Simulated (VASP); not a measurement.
These are r2SCAN meta-GGA, VASP's PBE PAW potentials (set 64) (plane waves; VASP) values and carry that method's errors.

The input files of a VASP run:

File KPOINTS_OPT:
```
k-points along high-symmetry lines
10
Line-mode
Reciprocal
  0.000000   0.000000   0.000000 ! GAMMA
 -0.500000  -0.500000   0.000000 ! X

 -0.500000  -0.500000   0.000000 ! X
 -0.375000  -0.375000   0.250000 ! U

 -0.375000   0.000000   0.375000 ! K
  0.000000   0.000000   0.000000 ! GAMMA

  0.000000   0.000000   0.000000 ! GAMMA
 -0.000000  -0.000000   0.500000 ! L

 -0.000000  -0.000000   0.500000 ! L
 -0.500000  -0.250000   0.250000 ! W

 -0.500000  -0.250000   0.250000 ! W
 -0.500000  -0.500000   0.000000 ! X
```

### POSCAR
```
CuF
2.3931840
  0.0000000000   1.0000000449   1.0000000449
  1.0000000449   0.0000000000   1.0000000449
  1.0000000449   1.0000000449   0.0000000000
Cu F
1 1
Direct
  1.0000000000   1.0000000000   1.0000000000
  0.2500000000   0.2500000000   0.2500000000
```

File KPOINTS:
```
Automatic mesh
0
Gamma
15 15 15
0 0 0
```

### INCAR
```
SYSTEM=CuF
PREC=Accurate; ENCUT=520; LREAL=.FALSE.
LASPH=.TRUE.
EDIFF=1E-7; NELM=100; ALGO=Normal
LMAXMIX=4; LMIXTAU=.TRUE.
ISMEAR=-5
METAGGA=R2SCAN
ISIF=2
LWAVE=.FALSE.; LCHARG=.FALSE.; LORBIT=11
NEDOS=601
```

POTCAR, in this order: Cu F (PBE.64 set). Program: vasp_std.

**Question.** Estimate the energy per atom (σ→0), band gap (over mesh and band path).

**Answer.** 
```yaml
energy per atom (σ→0): -7.902 eV/atom
band gap (over mesh and band path): none (metal, semimetal or under 0.01 eV)
```

### OSZICAR
```
...
DAV:  14    -0.158047409083E+02   -0.16665E-03   -0.44116E-04  3635   0.439E-01    0.139E-02
DAV:  15    -0.158047644096E+02   -0.23501E-04   -0.32855E-05  3621   0.145E-01    0.359E-03
DAV:  16    -0.158047698297E+02   -0.54201E-05   -0.70828E-06  4447   0.403E-02    0.698E-03
DAV:  17    -0.158047686867E+02    0.11430E-05   -0.52943E-06  3670   0.606E-02    0.218E-03
DAV:  18    -0.158047691436E+02   -0.45684E-06   -0.35984E-07  3635   0.156E-02    0.429E-04
DAV:  19    -0.158047690712E+02    0.72327E-07   -0.23612E-08  1570   0.249E-03
   1 F= -.15804769E+02 E0= -.15804769E+02  d E =0.000000E+00
       N       E                     dE             ncg
```

The structure was generated: CuF was put into the zinc blende type (F-43m), which need not be its known phase. It was relaxed first, which changed the volume by +32 %.
